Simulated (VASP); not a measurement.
Calculation: PBE GGA with D4 dispersion, VASP's PBE PAW potentials (set 64) (plane waves; VASP).

A VASP calculation is set up with these files.

**KPOINTS**
```
k-points along high-symmetry lines
10
Line-mode
Reciprocal
  0.000000   0.000000   0.000000 ! GAMMA
  0.500000  -0.000000   0.000000 ! M

  0.500000  -0.000000   0.000000 ! M
  0.333333   0.333333   0.000000 ! K

  0.333333   0.333333   0.000000 ! K
  0.000000   0.000000   0.000000 ! GAMMA

  0.000000   0.000000   0.000000 ! GAMMA
  0.000000   0.000000   0.500000 ! A

  0.000000   0.000000   0.500000 ! A
  0.500000  -0.000000   0.500000 ! L

  0.500000  -0.000000   0.500000 ! L
  0.333333   0.333333   0.500000 ! H

  0.333333   0.333333   0.500000 ! H
  0.000000   0.000000   0.500000 ! A

  0.500000  -0.000000   0.500000 ! L
  0.500000  -0.000000   0.000000 ! M

  0.333333   0.333333   0.500000 ! H
  0.333333   0.333333   0.000000 ! K
```

### POSCAR
```
PbI2
1
    2.2728800334    -3.9367438546     0.0000000000
    2.2728800334     3.9367438546    -0.0000000000
   -0.0000000000    -0.0000000000     6.9775139113
Pb I
1 2
Direct
  0.0000000000   0.0000000000   0.0000000000
  0.3333330000   0.6666670000   0.2718067464
  0.6666670000   0.3333330000   0.7281932536
```

**INCAR**
```
SYSTEM = PbI2
PREC = Accurate; ENCUT = 520; LREAL = .FALSE.
LASPH = .TRUE.; ICHARG = 11
EDIFF = 1E-7; NELM = 100; ALGO = Normal
LMAXMIX = 4
ISMEAR = 0; SIGMA = 0.05
GGA = PE; IVDW = 13
LWAVE = .FALSE.; LCHARG = .FALSE.; LORBIT = 11
```

POTCAR, in this order: Pb_d I (PBE.64 set). Program: vasp_std. Read from the step before: CHGCAR.

Output

### OUTCAR
```
 ion  position               nearest neighbor table
   1  0.000  0.000  0.000-   2 3.24   3 3.24   3 3.24   2 3.24   3 3.24   2 3.24
   2  0.333  0.667  0.272-   1 3.24   1 3.24   1 3.24
   3  0.667  0.333  0.728-   1 3.24   1 3.24   1 3.24
  LATTYP: Found a hexagonal cell.
 ALAT       =     4.5457602030
 C/A-ratio  =     1.5349498433
 Subroutine PRICEL returns:
 Original cell was already a primitive cell.
 Subroutine GETGRP returns: Found 12 space group operations
The static configuration has the point symmetry D_3d.
The dynamic configuration has the point symmetry D_3d.
 Subroutine INISYM returns: Found 12 space group operations
   k-points           NKPTS =     90   k-points in BZ     NKDIM =     90   number of bands    NBANDS=     18
   number of dos      NEDOS =    301   number of ions     NIONS =      3
   total plane-waves  NPLWV =  69984
   dimension x,y,z NGX =    36 NGY =   36 NGZ =   54
   dimension x,y,z NGXF=    72 NGYF=   72 NGZF=  108
   ions per type =               1   2
   PREC   = accura    normal or accurate (medium, high low for compatibility)
   ISTART =      0    job   : 0-new  1-cont  2-samecut
   ICHARG =     11    charge: 1-file 2-atom 10-const
   ISPIN  =      1    spin polarized calculation?
   LNONCOLLINEAR =      F non collinear calculations
   LSORBIT =      F    spin-orbit coupling
   INIWAV =      1    electr: 0-lowe 1-rand  2-diag
   ENCUT  =  520.0 eV  38.22 Ry    6.18 a.u.   8.45  8.45 12.97*2*pi/ulx,y,z
   NELM   =    100;   NELMIN=  2; NELMDL= -5     # of ELM steps
   EDIFF  = 0.1E-06   stopping-criterion for ELM
   LREAL  =      F    real-space projection
   NLSPLINE    = F    spline interpolate recip. space projectors
   LMAXMIX     =    4 max onsite mixed and CHGCAR
   VOSKOWN=      0    Vosko Wilk Nusair interpolation
   EDIFFG = 0.1E-05   stopping-criterion for IOM
   NSW    =      0    number of steps for IOM
   NBLOCK =      1;   KBLOCK =      1    inner block; outer block
   IBRION =     -1    ionic relax: 0-MD 1-quasi-New 2-CG
   NFREE  =      0    steps in history (QN), initial steepest desc. (CG)
   ISIF   =      2    stress and relaxation
   ISYM   =      2    0-nonsym 1-usesym 2-fastsym
   TEIN   =    0.0    initial temperature
   TEBEG  =    0.0;   TEEND  =   0.0 temperature during run
   SMASS  =  -3.00    Nose mass-parameter (am)
   PSTRESS=    0.0 pullay stress
   NELECT =      28.0000    total number of electrons
   EFERMI =   0.00;   METHOD = LEGACY
   ISMEAR =     0;   SIGMA  =   0.05  broadening in eV -4-tet -1-fermi 0-gaus
   IALGO  =     38    algorithm
   LDIAG  =      T    sub-space diagonalisation (order eigenvalues)
   IMIX   =      4    mixing-type and parameters
     AMIX     =   0.40;   BMIX     =  1.00
     AMIX_MAG =   1.60;   BMIX_MAG =  1.00
     AMIN     =   0.10
   GGA     = PE    functional components
   VOSKOWN =     0    Vosko Wilk Nusair interpolation
   LHFCALC =     F    Hartree Fock is set to
   LHFONE  =     F    Hartree Fock one center treatment
   AEXX    =    0.0000 exact exchange contribution
   IVDW    =    13    specifies the selected vdW correction
   LEPSILON=     F    determine dielectric tensor
   LRPA    =     F    only Hartree local field effects (RPA)
  energy-cutoff  :      520.00
  volume of cell :      124.87
      direct lattice vectors                 reciprocal lattice vectors
     2.272880033 -3.936743855  0.000000000     0.219985214 -0.127008517  0.000000000
     2.272880033  3.936743855  0.000000000     0.219985214  0.127008517  0.000000000
     0.000000000  0.000000000  6.977513911     0.000000000  0.000000000  0.143317522
 k-point     1 :   0.0000 0.0000 0.0000  plane waves:    3391
 k-point     2 :   0.0556 0.0000 0.0000  plane waves:    3397
 k-point     3 :   0.1111 0.0000 0.0000  plane waves:    3393
 k-point     4 :   0.1667 0.0000 0.0000  plane waves:    3379
 k-point     5 :   0.2222 0.0000 0.0000  plane waves:    3373
 k-point     6 :   0.2778 0.0000 0.0000  plane waves:    3375
 k-point     7 :   0.3333 0.0000 0.0000  plane waves:    3356
 k-point     8 :   0.3889 0.0000 0.0000  plane waves:    3346
...
```

**OSZICAR**
```
       N       E                     dE             d eps       ncg     rms          rms(c)
DAV:   1     0.233735930805E+03    0.23374E+03   -0.11992E+04  3240   0.137E+03
DAV:   2     0.135382767843E+02   -0.22020E+03   -0.21481E+03  3796   0.329E+02
DAV:   3    -0.732168626136E+01   -0.20860E+02   -0.20467E+02  4062   0.109E+02
DAV:   4    -0.809898387244E+01   -0.77730E+00   -0.77587E+00  4298   0.255E+01
DAV:   5    -0.811595675618E+01   -0.16973E-01   -0.16970E-01  4078   0.320E+00
DAV:   6    -0.811631882841E+01   -0.36207E-03   -0.36207E-03  4456   0.486E-01
DAV:   7    -0.811632348749E+01   -0.46591E-05   -0.46591E-05  4032   0.572E-02
DAV:   8    -0.811632357564E+01   -0.88154E-07   -0.88210E-07  4466   0.811E-03
   1 F= -.91334296E+01 E0= -.91334296E+01  d E =-.664345E-13
```

**OUTCAR**
```
 val. band max:        2.7956517302   @ k =   0.0000   0.0000   0.5000

 cond. band min:       4.9740362631   @ k =   0.0000   0.0000   0.5000



 k-point     1 :       0.0000    0.0000    0.0000
  band No.  band energies     occupation
      1     -13.4283      2.00000
      2     -13.4283      2.00000
      3     -13.4132      2.00000
      4     -13.4073      2.00000
      5     -13.4073      2.00000
      6      -9.4627      2.00000
      7      -8.7216      2.00000
      8      -4.2528      2.00000
      9       1.5402      2.00000
     10       1.7727      2.00000
     11       1.7727      2.00000
     12       1.8186      2.00000
     13       1.8186      2.00000
     14       1.9920      2.00000
     15       5.2683      0.00000
     16       6.0907      0.00000
     17       6.0907      0.00000
     18       9.1972      0.00000

 k-point     2 :       0.0556    0.0000    0.0000
  band No.  band energies     occupation
      1     -13.4292      2.00000
      2     -13.4278      2.00000
      3     -13.4129      2.00000
      4     -13.4077      2.00000
      5     -13.4072      2.00000
      6      -9.4487      2.00000
      7      -8.7150      2.00000
      8      -4.2583      2.00000
      9       1.2475      2.00000
     10       1.6507      2.00000
     11       1.6556      2.00000
     12       1.9097      2.00000
     13       2.0163      2.00000
     14       2.1039      2.00000
     15       5.3443      0.00000
     16       6.0052      0.00000
     17       6.1093      0.00000
     18       9.3550      0.00000

 k-point     3 :       0.1111    0.0000    0.0000
  band No.  band energies     occupation
      1     -13.4320      2.00000
      2     -13.4264      2.00000
      3     -13.4119      2.00000
      4     -13.4086      2.00000
      5     -13.4070      2.00000
      6      -9.4070      2.00000
      7      -8.6963      2.00000
      8      -4.2763      2.00000
      9       0.8667      2.00000
     10       1.4045      2.00000
...
```

The density is held fixed in this step, so its total energy and stress have no physical meaning. Unless said otherwise, spin-orbit coupling is left out, though it shifts the bands of the heavy elements here.

The compound is PbI2 in the 1T layered structure. It was relaxed first.
